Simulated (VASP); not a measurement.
A cell of Lu (hcp) near equilibrium:

```xyz
2
Lattice="1.7567 -3.0426 0.0000 1.7567 3.0426 0.0000 0.0000 0.0000 5.4844" Properties=species:S:1:pos:R:3 pbc="T T T"
Lu     1.7567     1.0142     1.3711
Lu     1.7567    -1.0142     4.1133
```

The numbers are results of PBE GGA, VASP's PBE PAW potentials (set 64) (plane waves; VASP 6.6.1), not measurements.

| run | ΔE (meV/atom) | σxx | σyy | σzz | largest shear component, with its sign (GPa) | largest force (eV/Å) |
|---|---|---|---|---|---|---|
| as it is | 0.0 | 0.13 | 0.13 | -0.07 | 0.00 | 0.000 |
| after one change | 2.3 | 0.38 | -0.16 | -0.02 | 0.00 | 0.119 |
Stress is in GPa, positive when the cell is compressed.

Which change was made?
(A) atom 2 (Lu) moved by -0.075 Å along y
(B) biaxial strain of +2.0 % in the xy plane
(C) isotropic strain of +4.0 %

A, atom 2 (Lu) moved by -0.075 Å along y

The crystal is elemental Lu in the hcp structure.
